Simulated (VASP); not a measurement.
Calculation: PBEsol GGA, VASP's PBE PAW potentials (set 64) (plane waves; VASP 6.6.1).

The input files of a VASP run:

**INCAR**
```
LCHARG = F
ISIF = 2
LWAVE = F
ISMEAR = -1
EDIFF = 1E-6   ! SCF stop (eV)
LORBIT = 11   ! lm-projected
LREAL = F   ! projection in real space or not
ALGO = Normal   ! blocked Davidson
ENCUT = 300   ! plane-wave cut-off (eV)
SIGMA = 0.05
LMAXMIX = 4   ! l cut-off of mixed one-centre charges
NELM = 100   ! most electronic steps
SYSTEM = Fe3Si
PREC = Accurate
GGA = PS   ! PBEsol
ISPIN = 2
LASPH = T   ! aspherical one-centre terms
```

KPOINTS:
```
Automatic mesh
0
Gamma
7 7 7
0 0 0
```

POSCAR:
```
Fe3Si
2.8136950
  0.0000000000   1.0000000000   1.0000000000
  1.0000000000   0.0000000000   1.0000000000
  1.0000000000   1.0000000000   0.0000000000
Fe Si
3 1
Cart
  1.5164290000   1.5259230000   1.4795400000
  0.5024370000   0.4895720000   0.5066050000
  0.9864770000   0.9886030000   1.0084700000
 -0.0053420000  -0.0040970000   0.0053850000
```

POTCAR, in this order: Fe Si (PBE.64 set). Program: vasp_std. The INCAR's line for the spin-polarised start is left out here.

The resulting files:

**OUTCAR**
```
 ion  position               nearest neighbor table
   1  0.745  0.735  0.781-   3 2.28   4 2.38   4 2.40   4 2.41   3 2.48   3 2.50   3 2.50   4 2.56
                             2 2.71   2 2.74   2 2.78   2 2.86   2 2.89   2 2.92
   2  0.247  0.260  0.243-   3 2.41   4 2.41   3 2.41   4 2.44   4 2.44   4 2.46   3 2.46   3 2.47
                             1 2.71   1 2.74   1 2.78   1 2.86   1 2.89   1 2.92
   3  0.505  0.503  0.483-   1 2.28   2 2.41   2 2.41   2 2.46   2 2.47   1 2.48   1 2.50   1 2.50
                             4 2.79   4 2.79   4 2.81   4 2.82   4 2.83   4 2.84
   4  0.003  0.002  0.993-   1 2.38   1 2.40   1 2.41   2 2.41   2 2.44   2 2.44   2 2.46   1 2.56
                             3 2.79   3 2.79   3 2.81   3 2.82   3 2.83   3 2.84
  LATTYP: Found a face centered cubic cell.
 ALAT       =     5.6273900000
 Subroutine PRICEL returns:
 Original cell was already a primitive cell.
 Subroutine GETGRP returns: Found  1 space group operations
The static configuration has the point symmetry C_1 .
The dynamic configuration has the point symmetry C_1 .
The overall configuration has the point symmetry C_1 .
 Subroutine INISYM returns: Found  1 space group operations
 Subroutine IBZKPT returns following result:
 Found    172 irreducible k-points:

 Following reciprocal coordinates:
            Coordinates               Weight
  0.000000  0.000000  0.000000      1.000000
  0.142857  0.000000  0.000000      2.000000
  0.000000  0.142857  0.000000      2.000000
  0.000000  0.000000  0.142857      2.000000
  0.142857  0.142857  0.142857      2.000000
  0.285714  0.000000  0.000000      2.000000
  0.000000  0.285714  0.000000      2.000000
  0.000000  0.000000  0.285714      2.000000
  0.285714  0.285714  0.285714      2.000000
  0.428571  0.000000  0.000000      2.000000
  0.000000  0.428571  0.000000      2.000000
  0.000000  0.000000  0.428571      2.000000
  0.428571  0.428571  0.428571      2.000000
  0.142857  0.142857  0.000000      2.000000
  0.000000  0.142857  0.142857      2.000000
  0.142857  0.000000  0.142857      2.000000
  0.285714  0.142857  0.000000      2.000000
  0.000000  0.285714  0.142857      2.000000
  0.142857  0.000000  0.285714      2.000000
  0.142857  0.142857 -0.142857      2.000000
  0.285714  0.142857  0.285714      2.000000
  0.142857  0.285714  0.000000      2.000000
  0.142857 -0.142857 -0.142857      2.000000
  0.285714  0.285714  0.142857      2.000000
  0.000000  0.142857  0.285714      2.000000
 -0.142857  0.142857 -0.142857      2.000000
  0.142857  0.285714  0.285714      2.000000
  0.285714  0.000000  0.142857      2.000000
  0.428571  0.142857  0.000000      2.000000
  0.000000  0.428571  0.142857      2.000000
  0.142857  0.000000  0.428571      2.000000
  0.142857  0.142857 -0.285714      2.000000
  0.428571  0.285714  0.428571      2.000000
  0.142857  0.428571  0.000000      2.000000
  0.285714 -0.142857 -0.142857      2.000000
  0.428571  0.428571  0.285714      2.000000
  0.000000  0.142857  0.428571      2.000000
 -0.142857  0.285714 -0.142857      2.000000
  0.285714  0.428571  0.428571      2.000000
  0.428571  0.000000  0.142857      2.000000
   k-points           NKPTS =    172   k-points in BZ     NKDIM =    172   number of bands    NBANDS=     24
   number of dos      NEDOS =    301   number of ions     NIONS =      4
   total plane-waves  NPLWV =  13824
   dimension x,y,z NGX =    24 NGY =   24 NGZ =   24
   dimension x,y,z NGXF=    48 NGYF=   48 NGZF=   48
   ions per type =               3   1
   PREC   = accura    normal or accurate (medium, high low for compatibility)
   ISTART =      0    job   : 0-new  1-cont  2-samecut
   ICHARG =      2    charge: 1-file 2-atom 10-const
   ISPIN  =      2    spin polarized calculation?
   LNONCOLLINEAR =      F non collinear calculations
   LSORBIT =      F    spin-orbit coupling
...
```

### OSZICAR
```
       N       E                     dE             d eps       ncg     rms          rms(c)
DAV:   1     0.130429732791E+03    0.13043E+03   -0.86741E+03 16528   0.936E+02
DAV:   2    -0.304520268021E+02   -0.16088E+03   -0.14972E+03 16512   0.244E+02
DAV:   3    -0.361446788938E+02   -0.56927E+01   -0.55096E+01 20448   0.606E+01
DAV:   4    -0.362385865476E+02   -0.93908E-01   -0.93810E-01 18256   0.693E+00
DAV:   5    -0.362410800114E+02   -0.24935E-02   -0.24929E-02 20928   0.105E+00    0.252E+01
DAV:   6    -0.352395315279E+02    0.10015E+01   -0.29578E+01 19280   0.808E+01    0.123E+01
DAV:   7    -0.344911074402E+02    0.74842E+00   -0.68430E+00 19360   0.494E+01    0.123E+01
DAV:   8    -0.340913544998E+02    0.39975E+00   -0.38769E+00 19352   0.365E+01    0.757E+00
DAV:   9    -0.340234753477E+02    0.67879E-01   -0.50627E-01 23144   0.151E+01    0.427E+00
DAV:  10    -0.339779159349E+02    0.45559E-01   -0.39804E-01 21072   0.146E+01    0.322E+00
DAV:  11    -0.339267020019E+02    0.51214E-01   -0.14366E-01 23744   0.658E+00    0.925E-01
DAV:  12    -0.339245405478E+02    0.21615E-02   -0.12177E-02 25112   0.181E+00    0.450E-01
DAV:  13    -0.339245120484E+02    0.28499E-04   -0.12277E-03 19696   0.522E-01    0.204E-01
DAV:  14    -0.339245172159E+02   -0.51676E-05   -0.21989E-04 21200   0.256E-01    0.507E-02
DAV:  15    -0.339245176861E+02   -0.47016E-06   -0.37159E-05 20832   0.634E-02    0.290E-02
DAV:  16    -0.339245178922E+02   -0.20611E-06   -0.31858E-06 15784   0.295E-02
   1 F= -.33924518E+02 E0= -.33912940E+02  d E =-.231567E-01  mag=     5.0411
```

OUTCAR:
```
------------------------ aborting loop because EDIFF is reached ----------------------------------------
  FORCE on cell =-STRESS in cart. coord.  units (eV):
  Direction    XX          YY          ZZ          XY          YZ          ZX
  --------------------------------------------------------------------------------------
  Total       -2.7703479     -2.7038736     -2.7148221      0.2790382     -0.2034973     -0.3263862
  in kB      -99.6285574    -97.2379788    -97.6317137     10.0349034     -7.3182667    -11.7376536
  external PRESSURE =     -98.1660833 kB  Pullay stress =       0.0000000 kB
  volume of cell :       44.55
      direct lattice vectors                 reciprocal lattice vectors
     0.000000000  2.813695000  2.813695000    -0.177702274  0.177702274  0.177702274
     2.813695000  0.000000000  2.813695000     0.177702274 -0.177702274  0.177702274
     2.813695000  2.813695000  0.000000000     0.177702274  0.177702274 -0.177702274
 POSITION                                       TOTAL-FORCE (eV/Angst)
 -----------------------------------------------------------------------------------
      4.26677      4.29348      4.16297        -0.651275     -0.988427      0.803329
      1.41370      1.37751      1.42543        -0.115517      0.359025     -0.225711
      2.77565      2.78163      2.83753         0.587873      0.482899     -0.419850
      2.79866      2.80217      0.01515         0.178919      0.146503     -0.157769
 -----------------------------------------------------------------------------------
    total drift:                                0.000328     -0.000850     -0.000145
  FREE ENERGIE OF THE ION-ELECTRON SYSTEM (eV)
  ---------------------------------------------------
  free  energy   TOTEN  =       -33.9245178922 eV

  energy  without entropy=      -33.9013611890  energy(sigma->0) =      -33.91293954

 total charge

# of ion       s       p       d       tot
------------------------------------------
    1        0.445   0.577   6.454   7.477
    2        0.441   0.574   6.445   7.460
    3        0.485   0.568   6.246   7.299
    4        0.713   0.887   0.000   1.600
--------------------------------------------------
tot          2.084   2.606  19.146  23.835

 magnetization (x)

# of ion       s       p       d       tot
------------------------------------------
    1       -0.010  -0.026   1.326   1.289
    2       -0.010  -0.025   1.356   1.321
    3       -0.004  -0.020   2.516   2.492
    4        0.001  -0.043   0.000  -0.043
--------------------------------------------------
tot         -0.023  -0.115   5.199   5.061
```
(Selected blocks of OUTCAR.)

At this cut-off the stress carries a Pulay error, which pulls relaxed volumes low. The run has a spin-polarised start.

The structure comes from a computed database's Fe3Si entry; how it stands against other phases isn't given here. The cell was not relaxed at this level, atoms are displaced from their ideal sites.
